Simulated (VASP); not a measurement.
# CuIr2S4 (P1) in VASP: single point with r2SCAN

Aim: the single point of CuIr2S4 with r2SCAN.

Program: VASP 6.6.1. These are calculated values, not measurements. Logs are shortened: lines on timing, memory, paths and dates and some standing lists are left out, and cuts for length are marked.

## Step 1: The cell of the first run

The typed cell holds 14 atoms: a = 6.865 Å, b = 6.945 Å, c = 7.153 Å, α = 61.97°, β = 60.05°, γ = 60.39°.

## Step 2: Single point, r2SCAN

The input, POSCAR:

```
CuIr2S4
1.0
    0.0481210000      4.9013050000      4.8058680000
    4.9001630000     -0.0664530000      4.9204420000
    4.9985420000      5.1142580000     -0.1648320000
Cu Ir S
2 4 8
Direct
    0.0165260000      0.9750440000      0.0417990000
    0.2857820000      0.2258280000      0.2240420000
    0.6509180000      0.6087850000      0.6238410000
    0.1291500000      0.6481970000      0.5753090000
    0.6207310000      0.6487790000      0.1158390000
    0.6377670000      0.1069350000      0.6372280000
    0.3559060000      0.4245500000      0.4015140000
    0.4320090000      0.8453230000      0.8438890000
    0.3759220000      0.3900390000      0.8382050000
    0.8471800000      0.3998090000      0.8923900000
    0.8308780000      0.4030520000      0.3983250000
    0.8697130000      0.8937260000      0.8180120000
    0.3978870000      0.8435810000      0.3960050000
    0.8594810000      0.8401590000      0.4318790000
```

The input, INCAR.step1:

```
SYSTEM = CuIr2S4
ALGO     = Normal         ! electronic algorithm
EDIFF    = 1E-4           ! SCF threshold, eV
ENCUT    = 520            ! plane-wave cutoff, eV
GGA      = PE             ! functional
ISMEAR   = 0              ! smearing method
LASPH    = .True.         ! aspherical terms in the spheres
LCHARG   = .False.        ! write CHGCAR
LREAL    = .False.        ! projectors in reciprocal space
LWAVE    = .True.         ! write WAVECAR
NBANDS   = 66             ! bands
NELM     = 80             ! most SCF steps
PREC     = Accurate       ! precision mode
SIGMA    = 0.0183         ! smearing width, eV
```

The input, INCAR.step2:

```
SYSTEM = CuIr2S4
ALGO     = Normal         ! electronic algorithm
EDIFF    = 1E-6           ! SCF threshold, eV
ENCUT    = 520            ! plane-wave cutoff, eV
ISIF     = 2              ! what is computed and relaxed
ISMEAR   = 0              ! smearing method
ISTART   = 1            
LASPH    = .True.         ! aspherical terms in the spheres
LCHARG   = .False.        ! write CHGCAR
LMIXTAU  = .True.       
LREAL    = .False.        ! projectors in reciprocal space
LWAVE    = .False.        ! write WAVECAR
METAGGA  = R2SCAN         ! meta-GGA
NBANDS   = 66             ! bands
NELM     = 80             ! most SCF steps
PREC     = Accurate       ! precision mode
SIGMA    = 0.0183         ! smearing width, eV
```

The input, KPOINTS:

```
Automatic mesh
0
Gamma
  3 3 3
  0 0.5 0.5
```

Potentials or basis: VASP PAW PBE potentials, release 64 (Cu, Ir, S).

Command:

```
$ cat potpaw_PBE.64/Cu/POTCAR potpaw_PBE.64/Ir/POTCAR potpaw_PBE.64/S/POTCAR > POTCAR
$ cp INCAR.step1 INCAR
$ mpirun -np 1 vasp_std > vasp.out
$ cp INCAR.step2 INCAR
$ mpirun -np 1 vasp_std > vasp.out
```

OUTCAR:

```text
SYSTEM = CuIr2S4
   EDIFF = 1E-6
   ENCUT = 520
   ISIF = 2
   ISMEAR = 0
   ISTART = 1
   LASPH = .True.
   LREAL = .False.
   METAGGA = R2SCAN
   NELM = 80
   PREC = Accurate

 ion  position               nearest neighbor table
   1  0.017  0.975  0.042-  14 2.32   8 2.36  10 2.47  12 2.63
   2  0.286  0.226  0.224-  13 2.24   9 2.31  11 2.56   7 2.58
   3  0.651  0.609  0.624-  11 2.15  14 2.18   8 2.25  10 2.38  13 2.42   9 2.44   4 3.26
   4  0.129  0.648  0.575-   7 1.97  14 2.10  13 2.32  12 2.41   9 2.58  10 2.67   3 3.26   6 3.31
                             5 3.33
   5  0.621  0.649  0.116-  10 2.33   8 2.37  13 2.37   7 2.45  12 2.49  11 2.51   4 3.33   6 3.40

   6  0.638  0.107  0.637-  12 2.08   8 2.33  14 2.33   9 2.40  11 2.46   7 2.65   4 3.31   5 3.40

   7  0.356  0.425  0.402-   4 1.97   5 2.45   2 2.58   6 2.65
   8  0.432  0.845  0.844-   3 2.25   6 2.33   1 2.36   5 2.37
   9  0.376  0.390  0.838-   2 2.31   6 2.40   3 2.44   4 2.58
  10  0.847  0.400  0.892-   5 2.33   3 2.38   1 2.47   4 2.67
  11  0.831  0.403  0.398-   3 2.15   6 2.46   5 2.51   2 2.56
  12  0.870  0.894  0.818-   6 2.08   4 2.41   5 2.49   1 2.63
  13  0.398  0.844  0.396-   2 2.24   4 2.32   5 2.37   3 2.42
  14  0.859  0.840  0.432-   4 2.10   3 2.18   1 2.32   6 2.33

  LATTYP: Found a triclinic cell.
 ALAT       =     6.8645082538
 B/A-ratio  =     1.0116601064
 C/A-ratio  =     1.0224385684
 COS(alpha) =     0.0043972104
 COS(beta)  =     0.4692220569
 COS(gamma) =     0.4941606238

  Lattice vectors:

 A1 = (  -0.0481210000,  -4.9013050000,  -4.8058680000)
 A2 = (  -4.9001630000,   0.0664530000,  -4.9204420000)
 A3 = (   4.9504210000,   0.2129530000,  -4.9707000000)

Analysis of symmetry for initial positions (statically):
=====================================================================
 Subroutine PRICEL returns:
 Original cell was already a primitive cell.

 Routine SETGRP: Setting up the symmetry group for a
 triclinic supercell.

 Subroutine GETGRP returns: Found  1 space group operations
 (whereof  1 operations were pure point group operations)
 out of a pool of  2 trial point group operations.

The static configuration has the point symmetry C_1 .

Analysis of symmetry for dynamics (positions and initial velocities):
=====================================================================
 Subroutine PRICEL returns:
 Original cell was already a primitive cell.

 Routine SETGRP: Setting up the symmetry group for a
 triclinic supercell.

 Subroutine GETGRP returns: Found  1 space group operations
 (whereof  1 operations were pure point group operations)
 out of a pool of  2 trial point group operations.

The dynamic configuration has the point symmetry C_1 .

 Subroutine INISYM returns: Found  1 space group operations
 (whereof  1 operations are pure point group operations),
 and found     1 'primitive' translations

----------------------------------------------------------------------------------------

                                     Primitive cell

  volume of cell :     245.3309

  direct lattice vectors                    reciprocal lattice vectors
     0.048121000  4.901305000  4.805868000    -0.102528681  0.103544791  0.103504545
     4.900163000 -0.066453000  4.920442000     0.103477947 -0.097950410  0.098859430
     4.998542000  5.114258000 -0.164832000     0.099604039  0.095025769 -0.097910163

  length of vectors
     6.864508254  6.944549150  7.153196950     0.178736803  0.173421900  0.168929753

  position of ions in fractional coordinates (direct lattice)
     0.016526000  0.975044000  0.041799000
     0.285782000  0.225828000  0.224042000
     0.650918000  0.608785000  0.623841000
     0.129150000  0.648197000  0.575309000
     0.620731000  0.648779000  0.115839000
     0.637767000  0.106935000  0.637228000
     0.355906000  0.424550000  0.401514000
     0.432009000  0.845323000  0.843889000
     0.375922000  0.390039000  0.838205000
     0.847180000  0.399809000  0.892390000
     0.830878000  0.403052000  0.398325000
     0.869713000  0.893726000  0.818012000
[... 33 lines left out ...]
     0.033201346  0.031675256 -0.032636721     0.000000000  0.000000000  0.333333333

  Length of vectors
     0.059578934  0.057807300  0.056309918

  Shift w.r.t. Gamma in fractional coordinates (k-lattice)
     0.000000000  0.500000000  0.500000000

 Subroutine IBZKPT returns following result:
 ===========================================

 Found     14 irreducible k-points:

 Following reciprocal coordinates:
            Coordinates               Weight
 -0.000000  0.166667  0.166667      2.000000
  0.333333  0.166667  0.166667      2.000000
 -0.333333  0.166667  0.166667      2.000000
  0.000000  0.500000  0.166667      2.000000
  0.333333  0.500000  0.166667      2.000000
 -0.333333  0.500000  0.166667      2.000000
 -0.000000 -0.166667  0.166667      2.000000
  0.333333 -0.166667  0.166667      2.000000
 -0.333333 -0.166667  0.166667      2.000000
 -0.000000  0.166667  0.500000      2.000000
  0.333333  0.166667  0.500000      2.000000
 -0.333333  0.166667  0.500000      2.000000
 -0.000000  0.500000  0.500000      1.000000
  0.333333  0.500000  0.500000      2.000000
   k-points           NKPTS =     14   k-points in BZ     NKDIM =     14   number of bands    NBANDS=     66
   number of dos      NEDOS =    301   number of ions     NIONS =     14
   total plane-waves  NPLWV = 157464
   dimension x,y,z NGX =    54 NGY =   54 NGZ =   54
   dimension x,y,z NGXF=   108 NGYF=  108 NGZF=  108
   ions per type =               2   4   8
   NGX,Y,Z   is equivalent  to a cutoff of  13.08, 12.93, 12.55 a.u.
   NGXF,Y,Z  is equivalent  to a cutoff of  26.16, 25.85, 25.10 a.u.
 SYSTEM =  CuIr2S4
   PREC   = accura    normal or accurate (medium, high low for compatibility)
   ISTART =      1    job   : 0-new  1-cont  2-samecut
   ICHARG =      0    charge: 1-file 2-atom 10-const
   ISPIN  =      1    spin polarized calculation?
   LNONCOLLINEAR =      F non collinear calculations
   LSORBIT =      F    spin-orbit coupling
   LASPH  =      T    aspherical Exc in radial PAW
   ENCUT  =  520.0 eV  38.22 Ry    6.18 a.u.  12.76 12.91 13.30*2*pi/ulx,y,z
   NELM   =     80;   NELMIN=  2; NELMDL=  0     # of ELM steps
   EDIFF  = 0.1E-05   stopping-criterion for ELM
   LREAL  =      F    real-space projection
   EDIFFG = 0.1E-04   stopping-criterion for IOM
   NSW    =      0    number of steps for IOM
   IBRION =     -1    ionic relax: 0-MD 1-quasi-New 2-CG
   NFREE  =      0    steps in history (QN), initial steepest desc. (CG)
   ISIF   =      2    stress and relaxation
   ISYM   =      2    0-nonsym 1-usesym 2-fastsym
   POTIM  = 0.5000    time-step for ionic-motion
   TEBEG  =    0.0;   TEEND  =   0.0 temperature during run
   PSTRESS=    0.0 pullay stress
   NELECT =     106.0000    total number of electrons
   NUPDOWN=      -1.0000    fix difference up-down
   EMIN   =  10.00;   EMAX   =-10.00  energy-range for DOS
   EFERMI =   0.00;   METHOD = LEGACY
   ISMEAR =     0;   SIGMA  =   0.02  broadening in eV -4-tet -1-fermi 0-gaus
   EFERMI_NEDOS =   21; number of points for ismear=-14 and -15
   IALGO  =     38    algorithm
   IMIX   =      4    mixing-type and parameters
     AMIX     =   0.40;   BMIX     =  1.00
     AMIX_MAG =   1.60;   BMIX_MAG =  1.00
  volume/ion in A,a.u.               =      17.52       118.26
  Fermi-wavevector in a.u.,A,eV,Ry     =   1.237635  2.338792 20.840603  1.531741
  Thomas-Fermi vector in A             =   2.372194
   LORBIT       =      0    0 simple, 1 ext, 2 COOP (PROOUT), +10 PAW based schemes
   METAGGA = R2SCAN    functional components
   LHFCALC =     F    Hartree Fock is set to
   AEXX    =    0.0000 exact exchange contribution
   IVDW    =     0    specifies the selected vdW correction
   LEPSILON=     F    determine dielectric tensor
   LRPA    =     F    only Hartree local field effects (RPA)
 non-spin polarized calculation
 Gauss-broadening in eV      SIGMA  =   0.02
  energy-cutoff  :      520.00
  volume of cell :      245.33
 maximum number of plane-waves:      6636
 NGX is ok and might be reduce to    54
   NGX = 25   NGY = 25   NGZ = 27

 number of electron     106.0000004 magnetization

 Free energy of the ion-electron system (eV)
  ---------------------------------------------------
  ext. energy  EPLUGINS =         0.00000000
  ---------------------------------------------------
  free energy    TOTEN  =      -297.23046253 eV

  energy without entropy =     -297.22737049  energy(sigma->0) =     -297.22891651

 E-fermi :   6.0774     XC(G=0): -11.4401

 val. band max:        6.0709640891   @ k =  -0.3333   0.5000   0.1667
 cond. band min:       6.0803347428   @ k =  -0.0000   0.1667   0.1667
 fundamental gap:      0.0093706538
 Fermi energy:         6.0773850746

 k-point     1 :      -0.0000    0.1667    0.1667
  band No.  band energies     occupation
      1     -10.3996      2.00000
      2      -8.9856      2.00000
      3      -8.6147      2.00000
      4      -8.4602      2.00000
      5      -8.1271      2.00000
      6      -7.8397      2.00000
[... 941 lines left out ...]
     64      11.4585      0.00000
     65      11.7872      0.00000
 [bands above 65 left out]

------------------------ aborting loop because EDIFF is reached ----------------------------------------

  FORCE on cell =-STRESS in cart. coord.  units (eV):
  Direction    XX          YY          ZZ          XY          YZ          ZX
  --------------------------------------------------------------------------------------
  -------------------------------------------------------------------------------------
  Total       31.5869858     12.5648998      1.0581316     -3.7568657      4.6052678      1.0614412
  in kB      206.2844383     82.0573169      6.9103167    -24.5348810     30.0755216      6.9319310
  external PRESSURE =      98.4173573 kB  Pullay stress =       0.0000000 kB

 VOLUME and BASIS-vectors are now :
 -----------------------------------------------------------------------------
  energy-cutoff  :      520.00
  volume of cell :      245.33
      direct lattice vectors                 reciprocal lattice vectors
     0.048121000  4.901305000  4.805868000    -0.102528681  0.103544791  0.103504545
     4.900163000 -0.066453000  4.920442000     0.103477947 -0.097950410  0.098859430
     4.998542000  5.114258000 -0.164832000     0.099604039  0.095025769 -0.097910163

 POSITION                                       TOTAL-FORCE (eV/Angst)
 -----------------------------------------------------------------------------------
      4.98760      0.22998      4.87018        -0.157496     -0.690317      0.152812
      2.24023      2.53151      2.44767         0.866160     -0.365335      0.154951
      6.13276      6.34038      6.02089         1.874338     -1.237346     -2.416344
      6.05819      3.53221      3.71526         8.497838      4.043214     -1.418657
      3.78802      3.59171      6.15634        -0.537065      1.463544     -0.428009
      3.73990      6.37773      3.48616         0.984472     -5.736742      1.393285
      4.10448      3.76964      3.73323        -9.906003      1.219128      0.323346
      8.38122      6.37710      6.09644         3.156211      0.052777     -0.886863
      6.11915      6.10339      3.58763         0.206548      0.715682     -0.300542
      6.46055      8.68963      5.89158        -0.736915      0.530452      0.627567
      4.00605      6.08274      5.91063        -4.478227     -0.364015     -0.009083
      8.51012      8.38686      8.44242         0.906051      5.152590     -0.897372
      6.13228      3.91938      5.99771        -0.234595     -0.803821      0.931001
      6.31704      6.36549      8.19332        -0.441318     -3.979812      2.773908
 -----------------------------------------------------------------------------------
    total drift:                                0.009523      0.002226     -0.006319

  FREE ENERGIE OF THE ION-ELECTRON SYSTEM (eV)
  ---------------------------------------------------
  free  energy   TOTEN  =      -297.2304625254 eV

  energy  without entropy=     -297.2273704933  energy(sigma->0) =     -297.22891651
```

Run time: 24 min. Hardware: 1 thread of Intel Xeon Platinum 8259CL at 2.50GHz (Skylake/Cascade Lake), shared host; peak memory 0.54 GiB.

What came out:

- Free energy: -297.2305 eV
- Pressure: 9.8 GPa
- Largest force: 9.986 eV/Å
- Band gap on the k mesh: zero (bands 53 and 54 overlap by 0.06 eV)

Forces on the atoms (eV/Å):
```
Cu  -0.157 -0.690  0.153
Cu   0.866 -0.365  0.155
Ir   1.874 -1.237 -2.416
Ir   8.498  4.043 -1.419
Ir  -0.537  1.464 -0.428
Ir   0.984 -5.737  1.393
S   -9.906  1.219  0.323
S    3.156  0.053 -0.887
S    0.207  0.716 -0.301
S   -0.737  0.530  0.628
S   -4.478 -0.364 -0.009
S    0.906  5.153 -0.897
S   -0.235 -0.804  0.931
S   -0.441 -3.980  2.774
```

Levels at points of the mesh, in eV from the Fermi level:
| k point | band 49 | band 50 | band 51 | band 52 | band 53 | band 54 | band 55 | band 56 | band 57 | band 58 |
| --- | --- | --- | --- | --- | --- | --- | --- | --- | --- | --- |
| (0.00, 0.50, 0.50) | -0.78 | -0.45 | -0.36 | -0.21 | 0.03 | 0.25 | 0.97 | 1.28 | 1.49 | 1.67 |

Caveat: the k points lie up to 0.37 Å⁻¹ apart; the PAW data sets were made with another functional, which shifts forces and pressure a little; spin-orbit coupling is left out, which moves the levels of the heavy elements.
